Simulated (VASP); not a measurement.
**GaSb (F-43m) under biaxial strain in the (110) plane**

How do the elastic response and the band edges of GaSb follow biaxial strain in the (110) plane?

Calculated with VASP 6.6.1; PBEsol; plane waves and PAW (Ga_d, Sb), in the first sound run; inputs show where later runs differ.

**1. Set-up**

The structure is cubic, space group F-43m (No. 216). Conventional cell: a = 6.096 Å, b = 6.096 Å, c = 6.096 Å, α = 90.00°, β = 90.00°, γ = 90.00°. Nearest to Ga lie 4 Sb at 2.64 Å. Sb has 4 Ga at 2.64 Å nearest. Farther neighbours are not listed.

**2. Relax the crystal, PBEsol**

The series starts from the cell that this level prefers, so that zero strain is near zero stress.

Level: PBEsol; plane waves and PAW (Ga_d, Sb).

Input file INCAR:

```
SYSTEM = GaSb
PREC = Accurate
ENCUT = 450
EDIFF = 1E-07
NELM = 120
ISMEAR = 0
SIGMA = 0.02
LREAL = .FALSE.
ALGO = Normal
GGA = PS
NBANDS = 15
LASPH = .TRUE.
LORBIT = 11
LWAVE = .FALSE.
LCHARG = .FALSE.
KPAR = 16
IBRION = 2
NSW = 40
ISIF = 3
EDIFFG = -0.005
POTIM = 0.4
```

Input file POSCAR:

```
GaSb
1.0
    0.0000000000      3.0480000000      3.0480000000
    3.0480000000      0.0000000000      3.0480000000
    3.0480000000      3.0480000000      0.0000000000
Ga Sb
1 1
Direct
    0.0000000000      0.0000000000      0.0000000000
    0.2500000000      0.2500000000      0.2500000000
```

Input file KPOINTS:

```
Automatic mesh
0
Gamma
9 9 9
0 0 0
```

PAW data sets: Ga_d and Sb (PBE family, release 64).

Run with:

```console
mpirun -np 16 vasp_std
```

Log:

```text
[banner, memory and clock lines left out]
running   16 mpi-ranks, on    1 nodes
[...]
|                                                                             |
|           W    W    AA    RRRRR   N    N  II  N    N   GGGG   !!!           |
|           W    W   A  A   R    R  NN   N  II  NN   N  G    G  !!!           |
|           W    W  A    A  R    R  N N  N  II  N N  N  G       !!!           |
|           W WW W  AAAAAA  RRRRR   N  N N  II  N  N N  G  GGG   !            |
|           WW  WW  A    A  R   R   N   NN  II  N   NN  G    G                |
|           W    W  A    A  R    R  N    N  II  N    N   GGGG   !!!           |
|                                                                             |
|     For optimal performance we recommend to set                             |
|       NCORE = 2 up to number-of-cores-per-socket                            |
|     NCORE specifies how many cores store one orbital (NPAR=cpu/NCORE).      |
|     This setting can greatly improve the performance of VASP for DFT.       |
[...]
DAV:  13    -0.815028012922E+01    0.19922E-07   -0.42437E-08   910   0.145E-03
   1 F= -.81502801E+01 E0= -.81502785E+01  d E =-.815028E+01
[...]
N       E                     dE             d eps       ncg     rms          rms(c)
DAV:   1    -0.816106315618E+01   -0.10783E-01   -0.13185E-01  1316   0.603E+00    0.575E-01
DAV:   2    -0.815304126665E+01    0.80219E-02   -0.14385E-02  1295   0.220E+00    0.264E-01
DAV:   3    -0.815105582180E+01    0.19854E-02   -0.21951E-03  1330   0.753E-01    0.596E-02
DAV:   4    -0.815084330785E+01    0.21251E-03   -0.23662E-04  1220   0.204E-01    0.201E-02
DAV:   5    -0.815082408184E+01    0.19226E-04   -0.14867E-05  1317   0.457E-02    0.562E-03
DAV:   6    -0.815082352619E+01    0.55566E-06   -0.22602E-06  1323   0.248E-02    0.246E-03
DAV:   7    -0.815082362907E+01   -0.10288E-06   -0.24118E-07  1134   0.556E-03    0.107E-03
DAV:   8    -0.815082367716E+01   -0.48085E-07   -0.26029E-08   721   0.125E-03
   2 F= -.81508237E+01 E0= -.81508002E+01  d E =-.543548E-03
 trial-energy change:   -0.000544  1 .order   -0.000568   -0.001140    0.000003
 step:   0.9969(harm=  0.9973)  dis= 0.00000  next Energy=    -8.150824 (dE=-0.544E-03)
 reached required accuracy - stopping structural energy minimisation
```

Run time: 14 s. Hardware: 16 MPI ranks of Intel Xeon Platinum 8259CL at 2.50GHz (Skylake/Cascade Lake), shared host; peak memory 3.1 GiB.

Lines that name or quote the potential files are left out of all logs, and their timing lines are given in words.

OUTCAR, selected parts (step 2):

```text
  Total       -0.0003826     -0.0003826     -0.0003826     -0.0000000     -0.0000000     -0.0000000
  in kB       -0.0107370     -0.0107370     -0.0107370     -0.0000000     -0.0000000     -0.0000000
  external PRESSURE =      -0.0107370 kB  Pullay stress =       0.0000000 kB

 POSITION                                       TOTAL-FORCE (eV/Angst)
 -----------------------------------------------------------------------------------
      3.05625      0.00000      3.05625        -0.000000     -0.000000      0.000000
      1.52813      1.52813      1.52813         0.000000      0.000000     -0.000000
 -----------------------------------------------------------------------------------
    total drift:                                0.000000      0.000000      0.000000

  FREE ENERGIE OF THE ION-ELECTRON SYSTEM (eV)
  ---------------------------------------------------
  free  energy   TOTEN  =        -8.1508236772 eV

  energy  without entropy=       -8.1507766538  energy(sigma->0) =       -8.15080017

 reached required accuracy - stopping structural energy minimisation

[... 3 further parts left out ...]
[key lines of the parts left out:]
E-fermi :   4.7709
```

Numbers from this step:

| Quantity | Value |
| --- | --- |
| energy(sigma→0) of the program | -8.1508 eV |
| stress, compression positive | 0.00 along [110], 0.00 across it (mean), GPa |
| volume | 57.095 Å³ |
| ionic steps | 2 |

**3. Strain along the normal, PBEsol**

One member in full: the plane is strained by 1.5 %, and the strain along the normal is moved by secant steps until the normal stress is under 0.012 GPa or five steps are spent; the atoms relax at each step.

This step took 3 runs, each at a new trial strain with the atoms of the one before; the last is shown.

Level: PBEsol; plane waves and PAW (Ga_d, Sb); cell typed or built by script.

Changes to INCAR since step 2:

```diff
@@ -15,7 +15,7 @@
 LCHARG = .FALSE.
-KPAR = 16
-IBRION = 2
-NSW = 40
-ISIF = 3
-EDIFFG = -0.005
-POTIM = 0.4
+KPAR = 4
+IBRION = 1
+NSW = 25
+ISIF = 2
+EDIFFG = -0.004
+POTIM = 0.3
```

Input file POSCAR:

```
GaSb
1.0
   -0.0354937850      3.0666025940      3.1020963790
    3.0666025940     -0.0354937850      3.1020963790
    3.0311088090      3.0311088090      0.0000000000
Ga Sb
1 1
Direct
    0.9983298320      0.9983298320      0.0016701680
    0.2516701680      0.2516701680      0.2483298320
```

KPOINTS is that of step 2.

Run with:

```console
mpirun -np 4 vasp_std
```

Log:

```text
[banner, memory and clock lines left out]
running    4 mpi-ranks, on    1 nodes
[...]
[... a notice as in an earlier step ...]

 LDA part: xc-table for (Slater+PW92), standard interpolation
 POSCAR, INCAR and KPOINTS ok, starting setup
[...]
entering main loop
       N       E                     dE             d eps       ncg     rms          rms(c)
DAV:   1     0.749759171330E+02    0.74976E+02   -0.81654E+03  3790   0.134E+03
DAV:   2    -0.252517886535E+01   -0.77501E+02   -0.74640E+02  4275   0.278E+02
DAV:   3    -0.814018192826E+01   -0.56150E+01   -0.55993E+01  4562   0.641E+01
DAV:   4    -0.823683462047E+01   -0.96653E-01   -0.96632E-01  4543   0.947E+00
[...]
DAV:  11    -0.814316560383E+01   -0.10105E-04   -0.12278E-05  4261   0.242E-02    0.448E-03
DAV:  12    -0.814316579796E+01   -0.19413E-06   -0.54365E-07  4898   0.729E-03    0.655E-04
DAV:  13    -0.814316577872E+01    0.19239E-07   -0.34655E-08  3303   0.135E-03
   1 F= -.81431658E+01 E0= -.81431658E+01  d E =-.814317E+01
 BRION: g(F)=  0.383E-06 g(S)=  0.000E+00
 reached required accuracy - stopping structural energy minimisation
```

It took 33 s on 4 MPI ranks; peak memory 0.91 GiB; 86 s of CPU time.

OUTCAR, selected parts (step 3):

```text
  Total       -0.3178560     -0.3178560     -0.5064028      0.3176477      0.0000000      0.0000000
  in kB       -8.7296928     -8.7296928    -13.9079971      8.7239711      0.0000000      0.0000000
  external PRESSURE =     -10.4557942 kB  Pullay stress =       0.0000000 kB

 POSITION                                       TOTAL-FORCE (eV/Angst)
 -----------------------------------------------------------------------------------
      3.03111      3.03111      6.19383         0.000000      0.000000      0.002572
      1.51555      1.51555      1.56141         0.000000      0.000000     -0.002572
 -----------------------------------------------------------------------------------
    total drift:                               -0.000001     -0.000001      0.000818

  FREE ENERGIE OF THE ION-ELECTRON SYSTEM (eV)
  ---------------------------------------------------
  free  energy   TOTEN  =        -8.1431657787 eV

  energy  without entropy=       -8.1431657786  energy(sigma->0) =       -8.14316578

[... 1 part as in an earlier step ...]

[... 3 further parts left out ...]
[key lines of the parts left out:]
E-fermi :   4.5865
```

Numbers from this step:

```
energy(sigma→0) of the program : -8.1432 eV
stress, compression positive   : 0.00 along [110], -1.57 across it (mean), GPa
ionic steps                    : 1
```

**4. Band edges, HSE06**

Short lines in KPOINTS_OPT sample the zone centre along and across the axis, for masses, and the other valleys.

Level: HSE06; plane waves and PAW (Ga_d, Sb); cell typed or built by script.

Input file INCAR:

```
SYSTEM = GaSb
PREC = Accurate
ENCUT = 450
EDIFF = 1E-06
NELM = 100
ISMEAR = 0
SIGMA = 0.02
LREAL = .FALSE.
ALGO = Normal
LHFCALC = .TRUE.
AEXX = 0.25
GGA = PE
HFSCREEN = 0.2
LASPH = .TRUE.
NBANDS = 14
PRECFOCK = Fast
LWAVE = .FALSE.
LCHARG = .FALSE.
KPAR = 4
```

POSCAR is that of step 3.

Input file KPOINTS:

```
Automatic mesh
0
Gamma
4 4 4
0 0 0
```

Input file KPOINTS_OPT:

```
Line mode
6
Line-mode
Reciprocal
  0.00000000   0.00000000   0.00000000
  0.01705598   0.01705598   0.03411196

  0.00000000   0.00000000   0.00000000
 -0.01745542   0.01745542  -0.00000000

  0.31000000   0.31000000   0.00000000
  0.50000000   0.50000000   0.00000000

  0.00000000   0.31000000   0.31000000
  0.00000000   0.50000000   0.50000000

  0.45000000   0.45000000   0.45000000
  0.50000000   0.50000000   0.50000000

  0.45000000   0.00000000   0.00000000
  0.50000000   0.00000000   0.00000000

  0.42500000   0.42500000   0.00000000
  0.42471755   0.44940325   0.02412080

  0.50000000   0.50000000   0.50000000
  0.48254458   0.51745542   0.50000000
```

Run with:

```console
mpirun -np 4 vasp_std
```

Log:

```text
[banner, memory and clock lines left out]
running    4 mpi-ranks, on    1 nodes
[...]
LDA part: xc-table for (Slater+PW92), standard interpolation
 found WAVECAR, reading the header
 POSCAR, INCAR and KPOINTS ok, starting setup
[...]
reading WAVECAR
 the WAVECAR file was read successfully
 initial charge from wavefunction
 entering main loop
       N       E                     dE             d eps       ncg     rms          rms(c)
DAV:   1    -0.879931869384E+01   -0.87993E+01   -0.24810E+00   700   0.188E+01    0.182E+01
DAV:   2    -0.880713517128E+01   -0.78165E-02   -0.80870E-02   778   0.374E+00    0.123E+01
DAV:   3    -0.880360018612E+01    0.35350E-02   -0.75616E-03   680   0.140E+00    0.743E+00
DAV:   4    -0.880261603041E+01    0.98416E-03   -0.10074E-03   630   0.385E-01    0.444E+00
DAV:   5    -0.880235047490E+01    0.26556E-03   -0.27274E-04   618   0.131E-01    0.265E+00
DAV:   6    -0.880228492411E+01    0.65551E-04   -0.58835E-05   654   0.632E-02    0.157E+00
DAV:   7    -0.880226611146E+01    0.18813E-04   -0.11879E-05   636   0.316E-02    0.936E-01
DAV:   8    -0.880226241159E+01    0.36999E-05   -0.36954E-06   612   0.159E-02    0.555E-01
DAV:   9    -0.880226295298E+01   -0.54139E-06   -0.14385E-06   576   0.828E-03
   1 F= -.88022630E+01 E0= -.88022630E+01  d E =-.102438E-16
 Start KPOINTS_OPT (optional k-point list driver)
k-point batch [1-18\48]
       N       E                     dE             ncg
DAV:   1    -0.336285289048E+03   -0.33754E+04      504
DAV:   2    -0.219485772130E+04   -0.18586E+04      540
DAV:   3    -0.234001128399E+04   -0.14515E+03      576
DAV:   4    -0.234709890139E+04   -0.70876E+01      584
DAV:   5    -0.234723050165E+04   -0.13160E+00      674
DAV:   6    -0.234723550788E+04   -0.50062E-02      654
DAV:   7    -0.234723558405E+04   -0.76170E-04      646
DAV:   8    -0.234723558511E+04   -0.10623E-05      444
DAV:   9    -0.234723558523E+04   -0.11583E-06      348
[...]
k-point batch [37-48\48]
       N       E                     dE             ncg
DAV:   1     0.285084944275E+04   -0.63232E+04      336
DAV:   2     0.161169235002E+04   -0.12392E+04      360
DAV:   3     0.151626288525E+04   -0.95429E+02      414
DAV:   4     0.151378927261E+04   -0.24736E+01      450
DAV:   5     0.151373678370E+04   -0.52489E-01      496
DAV:   6     0.151373440387E+04   -0.23798E-02      506
DAV:   7     0.151373437431E+04   -0.29568E-04      464
DAV:   8     0.151373437384E+04   -0.47001E-06      356
```

It took 8.1 min on 4 MPI ranks; peak memory 1.1 GiB; 25 min of CPU time.

Parts of OUTCAR (step 4):

```text
  LATTYP: Found a body centered orthorhombic cell.
 ALAT       =     4.2866351867
 B/A-ratio  =     1.0234196706
 C/A-ratio  =     1.4473339782

 Subroutine GETGRP returns: Found  4 space group operations
 (whereof  4 operations were pure point group operations)

The static configuration has the point symmetry C_2v.

 Found     18 irreducible k-points:

   k-points           NKPTS =     18   k-points in BZ     NKDIM =     64   number of bands    NBANDS=     14

   dimension x,y,z NGX =    30 NGY =   30 NGZ =   30
   dimension x,y,z NGXF=    60 NGYF=   60 NGZF=   60

   ENCUT  =  450.0 eV  33.07 Ry    5.75 a.u.   7.55  7.55  7.41*2*pi/ulx,y,z

   NELECT =      18.0000    total number of electrons

  exchange ACFDT corr.  =         0.00000000  see jH, gK, PRB 81, 115126

 E-fermi :   4.5128

 k-point     1 :       0.0000    0.0000    0.0000
  band No.  band energies     occupation
    ...
      5     -13.3201      2.00000
      6      -8.1171      2.00000
      7       4.2110      2.00000
      8       4.2245      2.00000
      9       4.4024      2.00000
     10       5.0321      0.00000
     11       7.6840      0.00000
     12       7.8343      0.00000
     13       7.8855      0.00000
     14      10.9774      0.00000

 k-point     2 :       0.2500    0.0000    0.0000
  band No.  band energies     occupation
    ...
      5     -13.3207      2.00000
      6      -7.4694      2.00000
      7       0.0243      2.00000
      8       3.5235      2.00000
      9       3.6952      2.00000
     10       5.8647      0.00000
     11       8.6661      0.00000
     12       8.7687      0.00000
     13      10.2843      0.00000
     14      12.4093      0.00000

 POSITION                                       TOTAL-FORCE (eV/Angst)
 -----------------------------------------------------------------------------------
      3.03111      3.03111      6.19383        -0.000000     -0.000000      0.032924
      1.51555      1.51555      1.56141         0.000000      0.000000     -0.032924
 -----------------------------------------------------------------------------------
    total drift:                                0.000001      0.000001      0.000832

  FREE ENERGIE OF THE ION-ELECTRON SYSTEM (eV)
  ---------------------------------------------------
  free  energy   TOTEN  =        -8.8022629530 eV

  energy  without entropy=       -8.8022629530  energy(sigma->0) =       -8.80226295

[... 1 part as in an earlier step ...]

[... 7 further parts left out ...]
```

Read from the output:

```
energy(sigma→0) of the program : -8.8023 eV
```

**5. All members**

Hybrid runs start from orbitals of a short PBEsol run, not shown.

The other members went through these steps as far as the tables show, with the same cutoff and, step by step, the same mesh; 36 runs are not shown, of which 1 ended short or failed. The session took 7.1 core hours (wall time by ranks) on a shared machine.

| in-plane strain (%) | strain along the normal (%) | in-plane stress, tension positive (GPa) | energy above the unstrained row (meV/atom) |
| --- | --- | --- | --- |
| -2.000 | 1.255 | -2.295 | 8.245 |
| -1.500 | 0.911 | -1.693 | 4.643 |
| -1.000 | 0.600 | -1.111 | 2.077 |
| -0.500 | 0.280 | -0.533 | 0.544 |
| 0 | 0.000 | 0.002 | 0.000 |
| 0.500 | -0.300 | 0.505 | 0.349 |
| 1.000 | -0.562 | 1.042 | 1.654 |
| 1.500 | -0.823 | 1.568 | 3.917 |
| 2.000 | -1.055 | 2.082 | 7.111 |

Slopes at zero strain, from cubics through all rows: strain ratio -0.581, stress over strain 107 GPa.

Band edges at HSE06, counted from the valence-band top at Γ, with one row partly withheld:

| in-plane strain (%) | gap (eV) | conduction band at Γ (eV) | Δ or X valley along z (eV) | Δ or X valley along x (eV) | L valley along [111] (eV) | L valley along [-111] (eV) | second valence level below the top (eV) | third valence level below the top (eV) |
| --- | --- | --- | --- | --- | --- | --- | --- | --- |
| -2.000 | 0.907 | 1.030 | 1.161 | 1.381 | 1.258 | 0.907 | 0.060 | 0.281 |
| -1.500 | 0.971 | ? | 1.260 | 1.409 | 1.225 | 0.971 | 0.039 | 0.205 |
| -1.000 | 0.999 | 0.999 | 1.346 | 1.435 | 1.192 | 1.027 | 0.023 | 0.135 |
| -0.500 | 0.974 | 0.974 | 1.420 | 1.458 | 1.159 | 1.080 | 0.010 | 0.066 |
| 0 | 0.940 | 0.940 | 1.481 | 1.481 | 1.126 | 1.126 | 0.000 | 0.000 |
| 1.000 | 0.733 | 0.733 | 1.439 | 1.392 | 0.927 | 1.078 | 0.120 | 0.134 |
| 1.500 | 0.629 | 0.629 | 1.407 | 1.351 | 0.835 | 1.052 | 0.178 | 0.191 |
| 2.000 | 0.527 | 0.527 | 1.371 | 1.315 | 0.749 | 1.025 | 0.234 | 0.242 |

Conduction masses, in electron masses:

| in-plane strain (%) | conduction mass at Γ, along the axis | L [111] mass, longitudinal | L [111] mass, transverse along [1-10] |
| --- | --- | --- | --- |
| -2.000 | 0.049 | 1.606 | 0.096 |
| -1.500 | 0.048 | 1.619 | 0.095 |
| -1.000 | 0.047 | 1.639 | 0.095 |
| -0.500 | 0.046 | 1.607 | 0.094 |
| 0 | 0.044 | 1.602 | 0.093 |
| 1.000 | 0.040 | 1.550 | 0.092 |
| 1.500 | 0.037 | 1.543 | 0.091 |
| 2.000 | 0.034 | 1.560 | 0.091 |

**6. Working out the slope**

The quantity to fit is the conduction level at Γ above the mean of the three top valence levels at HSE06: 1.143, 1.051, 0.999, 0.940, 0.817, 0.752, 0.686 eV in the rows shown.

Fitting a parabola to the 7 known rows (e: strain in %) gives E = − 0.006716 e² − 0.1151 e + 0.9412 in eV; the residuals are 0.0015 eV r.m.s.

For the withheld row, e = -1.5, the fit gives 1.0987 eV.

**7. Checking the prediction**

The calculation gives 1.1006 eV, so the prediction is 0.0019 eV too low, within twice the residual of the fit.

**8. Summary of results**

| Item | Value |
| --- | --- |
| ratio of normal to in-plane strain | -0.581 |
| biaxial modulus | 107 GPa |
| gap of the unstrained cell, HSE06 | 0.94 eV |
| slope at zero strain of the conduction level at Γ above the mean of the three top valence levels, HSE06 | -115 meV per % |
| error of the predicted row | -1.9 meV |

What this shows: As a check, the curvature of the energy gives 106 GPa for the same modulus (energy per volume = M × strain²), 1 % from the slope of the stress. At HSE06 the lowest conduction valley is in turn L, Γ from the first row to the last, and the gap runs between 0.53 and 1.00 eV. The gap at PBEsol is under 0.05 eV in some or all rows and is left out; the elastic columns come from such cells and can be uneven. Hole masses are left out throughout, since the top bands are degenerate or cross in many series; of conduction masses, those of the Γ, L and (for Si and Ge under (001) strain) Δ valleys are kept where they change by under an eighth between rows. HSE06 ran on a coarser mesh than the semilocal levels. Spin-orbit coupling is left out at HSE06, so the valence splittings there lack it. Δ or X levels are the lowest on their line, refined by a parabola unless they lie at X; the gap is read from all points sampled and can differ from the lowest valley by some meV, or by tens of meV where strain moves the valence top off Γ. Temperature, zero-point motion and excitons are left out.

[Lines on the potential files, build, host, timing and source positions are cut from VASP's logs without a mark.]

[Logs are printed without paths, hosts, clocks, repeated set-up lines and the standing remarks that a program may print on its own settings, such as how far it seeks lower states.]

[Hosts, paths, dates, database ids (printed as entryN), source tags and the programs' standing remarks are cut or masked in the printed files.]

[In band tables of VASP the shares of atoms and orbitals are scaled to a sum of 1 inside the atoms' spheres.]
